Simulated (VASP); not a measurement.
# AlPd (R-3m) in VASP: a series of runs

One crystal, AlPd, is run at these levels: r2SCAN; tasks: single point, relaxation of cell and atoms.

Everything below comes from runs of VASP 6.6.1. Logs are shortened: lines on timing, memory, paths and dates and some standing lists are left out, and cuts for length are marked.

### Step 1. The structure

It takes space group R-3m (No. 166, trigonal). Conventional cell: a = 2.741 Å, b = 2.741 Å, c = 13.094 Å, α = 90.00°, β = 90.00°, γ = 120.00°. Al (site symmetry -3m) is surrounded by 6 Pd at 2.70 Å and 6 Al at 2.74 Å. Pd (site symmetry -3m) is surrounded by 6 Al at 2.70 Å and 6 Pd at 2.74 Å.

The cell was built by a generator and needn't be a form met in nature.

### Step 2. Single point, r2SCAN

Contents of POSCAR:

```
AlPd
1.0
    1.3703445076      0.7911687703      4.3648010241
   -1.3703445076      0.7911687703      4.3648010241
    0.0000000000     -1.5823375406      4.3648010241
Al Pd
1 1
Direct
    0.0000000000      0.0000000000      0.0000000000
    0.5000000000      0.5000000000      0.5000000000
```

Contents of INCAR.step1:

```
SYSTEM = AlPd
  ALGO = Normal
  EDIFF = 1E-4
  ENCUT = 520
  GGA = PE
  ISMEAR = 0
  LASPH = .TRUE.
  LCHARG = .FALSE.
  LREAL = .FALSE.
  LWAVE = .TRUE.
  NBANDS = 14
  NELM = 60
  PREC = Accurate
  SIGMA = 0.1
```

Contents of INCAR.step2:

```
SYSTEM = AlPd
  ALGO = Normal
  EDIFF = 1E-6
  ENCUT = 520
  ISIF = 2
  ISMEAR = 0
  ISTART = 1
  LASPH = .TRUE.
  LCHARG = .FALSE.
  LMIXTAU = .TRUE.
  LREAL = .FALSE.
  LWAVE = .FALSE.
  METAGGA = R2SCAN
  NBANDS = 14
  NELM = 60
  PREC = Accurate
  SIGMA = 0.1
```

Contents of KPOINTS:

```
k-points
0
G
  6 6 6
  0 0 0
```

Potentials or basis: VASP PAW PBE potentials, release 64 (Al, Pd).

On the command line:

```sh
$ cat potpaw_PBE.64/Al/POTCAR potpaw_PBE.64/Pd/POTCAR > POTCAR
$ cp INCAR.step1 INCAR
$ mpirun -np 1 vasp_std > vasp.out
$ cp INCAR.step2 INCAR
$ mpirun -np 1 vasp_std > vasp.out
```

OUTCAR:

```text
SYSTEM = AlPd
   EDIFF = 1E-6
   ENCUT = 520
   ISIF = 2
   ISMEAR = 0
   ISTART = 1
   LASPH = .TRUE.
   LREAL = .FALSE.
   METAGGA = R2SCAN
   NELM = 60
   PREC = Accurate

 ion  position               nearest neighbor table
   1  0.000  0.000  0.000-   2 2.70   2 2.70   2 2.70   2 2.70   2 2.70   2 2.70
   2  0.500  0.500  0.500-   1 2.70   1 2.70   1 2.70   1 2.70   1 2.70   1 2.70

  LATTYP: Found a trigonal (rhomboedric) cell.
 ALAT       =     4.6427664245
 COS(alpha) =     0.8257648184

  Lattice vectors:

 A1 = (   1.3703445076,   0.7911687703,   4.3648010241)
 A2 = (  -1.3703445076,   0.7911687703,   4.3648010241)
 A3 = (   0.0000000000,  -1.5823375406,   4.3648010241)

Analysis of symmetry for initial positions (statically):
=====================================================================
 Subroutine PRICEL returns:
 Original cell was already a primitive cell.

 Routine SETGRP: Setting up the symmetry group for a
 trigonal (rhombohedral) supercell.

 Subroutine GETGRP returns: Found 12 space group operations
 (whereof 12 operations were pure point group operations)
 out of a pool of 12 trial point group operations.

The static configuration has the point symmetry D_3d.

Analysis of symmetry for dynamics (positions and initial velocities):
=====================================================================
 Subroutine PRICEL returns:
 Original cell was already a primitive cell.

 Routine SETGRP: Setting up the symmetry group for a
 trigonal (rhombohedral) supercell.

 Subroutine GETGRP returns: Found 12 space group operations
 (whereof 12 operations were pure point group operations)
 out of a pool of 12 trial point group operations.

The dynamic configuration has the point symmetry D_3d.

 Subroutine INISYM returns: Found 12 space group operations
 (whereof 12 operations are pure point group operations),
 and found     1 'primitive' translations

----------------------------------------------------------------------------------------

                                     Primitive cell

  volume of cell :      28.3932

  direct lattice vectors                    reciprocal lattice vectors
     1.370344508  0.791168770  4.364801024     0.364871751  0.210658804  0.076368506
    -1.370344508  0.791168770  4.364801024    -0.364871751  0.210658804  0.076368506
[... 89 lines left out ...]
   IBRION =     -1    ionic relax: 0-MD 1-quasi-New 2-CG
   NFREE  =      0    steps in history (QN), initial steepest desc. (CG)
   ISIF   =      2    stress and relaxation
   ISYM   =      2    0-nonsym 1-usesym 2-fastsym
   POTIM  = 0.5000    time-step for ionic-motion
   TEBEG  =    0.0;   TEEND  =   0.0 temperature during run
   PSTRESS=    0.0 pullay stress
   NELECT =      13.0000    total number of electrons
   NUPDOWN=      -1.0000    fix difference up-down
   EMIN   =  10.00;   EMAX   =-10.00  energy-range for DOS
   EFERMI =   0.00;   METHOD = LEGACY
   ISMEAR =     0;   SIGMA  =   0.10  broadening in eV -4-tet -1-fermi 0-gaus
   EFERMI_NEDOS =   21; number of points for ismear=-14 and -15
   IALGO  =     38    algorithm
   IMIX   =      4    mixing-type and parameters
     AMIX     =   0.40;   BMIX     =  1.00
     AMIX_MAG =   1.60;   BMIX_MAG =  1.00
  volume/ion in A,a.u.               =      14.20        95.80
  Fermi-wavevector in a.u.,A,eV,Ry     =   1.261782  2.384423 21.661760  1.592094
  Thomas-Fermi vector in A             =   2.395224
   LORBIT       =      0    0 simple, 1 ext, 2 COOP (PROOUT), +10 PAW based schemes
   METAGGA = R2SCAN    functional components
   LHFCALC =     F    Hartree Fock is set to
   AEXX    =    0.0000 exact exchange contribution
   IVDW    =     0    specifies the selected vdW correction
   LEPSILON=     F    determine dielectric tensor
   LRPA    =     F    only Hartree local field effects (RPA)
 non-spin polarized calculation
 Gauss-broadening in eV      SIGMA  =   0.10
  energy-cutoff  :      520.00
  volume of cell :       28.39
 maximum number of plane-waves:       774
 NGX is ok and might be reduce to    36
   NGX = 17   NGY = 17   NGZ = 17

 number of electron      13.0000000 magnetization

 Free energy of the ion-electron system (eV)
  ---------------------------------------------------
  ext. energy  EPLUGINS =         0.00000000
  ---------------------------------------------------
  free energy    TOTEN  =       -30.97280134 eV

  energy without entropy =      -30.97262019  energy(sigma->0) =      -30.97271076

 E-fermi :  10.2344     XC(G=0): -13.0360

 val. band max:       10.0483102714   @ k =   0.3333   0.1667   0.0000
 cond. band min:      10.3842836916   @ k =   0.5000   0.5000   0.0000
 fundamental gap:      0.3359734202
 Fermi energy:        10.2343794042

 k-point     1 :       0.0000    0.0000    0.0000
  band No.  band energies     occupation
      1      -0.9141      2.00000
      2       4.4717      2.00000
      3       6.8095      2.00000
      4       6.8095      2.00000
      5       7.5033      2.00000
      6       8.1591      2.00000
      7       8.1591      2.00000
      8      12.2733      0.00000
      9      25.1879      0.00000
     10      25.1879      0.00000
     11      25.3189      0.00000
     12      25.3189      0.00000
     13      26.7164      0.00000
     14      28.1969      0.00000
[... 377 lines left out ...]
      1       3.7529      2.00000
      2       5.1891      2.00000
      3       6.4031      2.00000
      4       6.8208      2.00000
      5       7.0817      2.00000
      6       8.1456      2.00000
      7      10.9906      0.00000
      8      12.3306      0.00000
      9      15.0939      0.00000
     10      17.7411      0.00000
     11      22.3934      0.00000
     12      22.7484      0.00000
     13      24.9725      0.00000
     14      26.6654      0.00000

 [... further k-points ...]
[... 5 lines left out ...]
  --------------------------------------------------------------------------------------
  -------------------------------------------------------------------------------------
  Total        2.2145932      2.2145932     -2.0780380      0.0000000     -0.0000000     -0.0000000
  in kB      124.9654474    124.9654474   -117.2598869      0.0000000     -0.0000000     -0.0000000
  external PRESSURE =      44.2236693 kB  Pullay stress =       0.0000000 kB

 VOLUME and BASIS-vectors are now :
 -----------------------------------------------------------------------------
  energy-cutoff  :      520.00
  volume of cell :       28.39
      direct lattice vectors                 reciprocal lattice vectors
     1.370344508  0.791168770  4.364801024     0.364871751  0.210658804  0.076368506
    -1.370344508  0.791168770  4.364801024    -0.364871751  0.210658804  0.076368506
     0.000000000 -1.582337541  4.364801024     0.000000000 -0.421317607  0.076368506

 POSITION                                       TOTAL-FORCE (eV/Angst)
 -----------------------------------------------------------------------------------
      0.00000      0.00000      0.00000        -0.000000      0.000000      0.000000
      0.00000      0.00000      6.54720         0.000000     -0.000000     -0.000000
 -----------------------------------------------------------------------------------
    total drift:                                0.000000     -0.000000      0.000000

  FREE ENERGIE OF THE ION-ELECTRON SYSTEM (eV)
  ---------------------------------------------------
  free  energy   TOTEN  =       -30.9728013354 eV

  energy  without entropy=      -30.9726201921  energy(sigma->0) =      -30.97271076
```

OSZICAR.step1:

```text
N       E                     dE             d eps       ncg     rms          rms(c)
DAV:   1     0.463699406369E+02    0.46370E+02   -0.53101E+03   912   0.765E+02
DAV:   2    -0.946232794199E+01   -0.55832E+02   -0.50570E+02  1100   0.168E+02
DAV:   3    -0.106555752518E+02   -0.11932E+01   -0.11907E+01  1130   0.240E+01
DAV:   4    -0.106636349736E+02   -0.80597E-02   -0.80592E-02  1070   0.227E+00
DAV:   5    -0.106637559951E+02   -0.12102E-03   -0.12102E-03  1148   0.285E-01    0.851E+00
DAV:   6    -0.103508300837E+02    0.31293E+00   -0.49010E+00  1034   0.149E+01    0.420E+00
DAV:   7    -0.102021364607E+02    0.14869E+00   -0.72116E-01   986   0.614E+00    0.244E+00
DAV:   8    -0.101817250849E+02    0.20411E-01   -0.24102E-02  1094   0.996E-01    0.364E-01
DAV:   9    -0.101802692110E+02    0.14559E-02   -0.50603E-03   992   0.487E-01    0.146E-01
DAV:  10    -0.101800990394E+02    0.17017E-03   -0.46808E-04  1100   0.118E-01    0.397E-02
DAV:  11    -0.101801014851E+02   -0.24457E-05   -0.34336E-05   526   0.354E-02
   1 F= -.10180101E+02 E0= -.10179924E+02  d E =-.355228E-03
```

It took 84 s on 1 thread of Intel Xeon Platinum 8175M at 2.50GHz (Skylake/Cascade Lake), shared host; peak memory 0.21 GiB.

Results:

```
Free energy            : -30.9728 eV
Pressure               : 4.4 GPa
Band gap on the k mesh : none (metal or under the smearing width)
```

Stress tensor (GPa, compression positive):
```
 12.50   0.00   0.00
  0.00  12.50   0.00
  0.00   0.00 -11.73
```

Caveat: the k mesh is coarse (spacing up to 0.45 Å⁻¹), so the values aren't converged; the PAW data sets were made with another functional, which shifts forces and pressure a little.

(Continued in part 2 of 3.)
